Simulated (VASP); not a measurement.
The system is CaScB2.

```
CELL_PARAMETERS angstrom
3.74281 0.00000 0.00000
0.00000 3.74281 0.00000
0.00000 0.00000 3.93925
ATOMIC_POSITIONS crystal
Ca 0.50000 0.50000 0.00000
Sc 0.00000 0.00000 0.00000
B 0.50000 0.00000 0.50000
B 0.00000 0.50000 0.50000
```

The cell was built by a generator and needn't be a form met in nature.

| Quantity | Value |
| --- | --- |
| Program | VASP 6.6.1 |
| Task | relaxation of cell and atoms |
| Functional | PBE |
| Potentials or basis | VASP PAW PBE potentials, release 64 (Ca_sv, Sc_sv, B) |
| Cutoff | 600 eV |
| k mesh | 7 × 7 × 7 |
| Occupations | gaussian, width 0.05 eV |
| Spin | no spin polarisation |

At the start: pressure 3.4 GPa; volume 13.80 Å³/atom.

How do energy, volume and symmetry change on relaxing?

Over 11 steps the energy falls by 318.8 meV/atom and the volume is 14.92 Å³/atom (+8.2 %); space group P4/mmm (No. 123, to 0.05 Å).

The path:
```tsv
step	energy change (eV)	largest force (eV/Å)	pressure (GPa)	volume (Å³)
1	0.0000	0.0000	3.44	55.18
2	-0.8167	0.0000	2.47	57.18
3	-1.1252	0.0000	1.96	58.31
4	-0.9646	0.0000	1.35	58.21
5	-1.2050	0.0000	1.63	58.60
6	-1.2637	0.0000	1.37	58.64
7	-1.2705	0.0000	1.51	58.67
8	-1.2701	0.0000	1.45	58.66
9	-1.2732	0.0000	-0.85	60.27
10	-1.2748	0.0000	-0.04	59.69
11	-1.2752	0.0000	-0.02	59.69
```

Final structure:
```yaml
crystal:
  lattice:
    - [4.45210, 0.00000, 0.00000]
    - [0.00000, 4.45210, 0.00000]
    - [0.00000, 0.00000, 3.01137]
  atoms:
    - { symbol: Ca, position: [0.50000, 0.50000, 0.00000] }
    - { symbol: Sc, position: [0.00000, 0.00000, 0.00000] }
    - { symbol: B, position: [0.50000, 0.00000, 0.50000] }
    - { symbol: B, position: [0.00000, 0.50000, 0.50000] }
```

The PBE cell relaxation behind this (4 atoms in its input) took 6.6 min on one MPI rank of Intel Xeon Platinum 8375C (Ice Lake). Command: `mpirun -np 1 vasp_std > vasp.out`. The host was shared with other jobs.
